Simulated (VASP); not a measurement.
Here is the system:

```xyz
5
Lattice="4.0965 0.0000 0.0000 0.0000 4.0965 0.0000 0.0000 0.0000 4.0965" Properties=species:S:1:pos:R:3 pbc="T T T"
Sr     2.0482     2.0482     2.0482
Hf     0.0000     0.0000     0.0000
O      0.0000     2.0482     0.0000
O      2.0482     0.0000     0.0000
O      0.0000     0.0000     2.0482
```

These are PBEsol GGA, VASP's PBE PAW potentials (set 64) (plane waves; VASP) values and carry that method's errors. Run with 600 eV cut-off, 6×6×6 Γ-centred mesh, Gaussian smearing of 0.050 eV, potentials Sr_sv Hf_pv O.

Each relaxation starts from this cubic cell, which is itself slightly stretched (at -0.24 GPa). Symmetry keeps it cubic, and five atoms leave no room for tilts of the octahedra, so the space group found is no test of stability; other phases were not tried.

Question: The cell is relaxed at 2 GPa. What happens?

Answer: The volume per atom goes from 13.75 to 13.58 Å³ (-1.2 %), and the cell becomes a = b = c = 4.0795 Å, α = β = γ = 90.00°, space group Pm-3m. The gap on the mesh goes from 3.69 to 3.71 eV.

Question: The cell is relaxed at 20 GPa. What happens?

Answer: The volume per atom goes from 13.75 to 12.51 Å³ (-9.0 %), and the cell becomes a = 3.970 Å, b = 3.970 Å, c = 3.970 Å, α = 90.00°, β = 90.00°, γ = 90.00°, space group Pm-3m. The gap on the mesh goes from 3.69 to 3.83 eV.

Failed runs are left out, and for metals the shear rows, which the mesh's noise covers.

The structure comes from a computed database's SrHfO3 entry (Pm-3m); how it stands against other phases isn't given here.
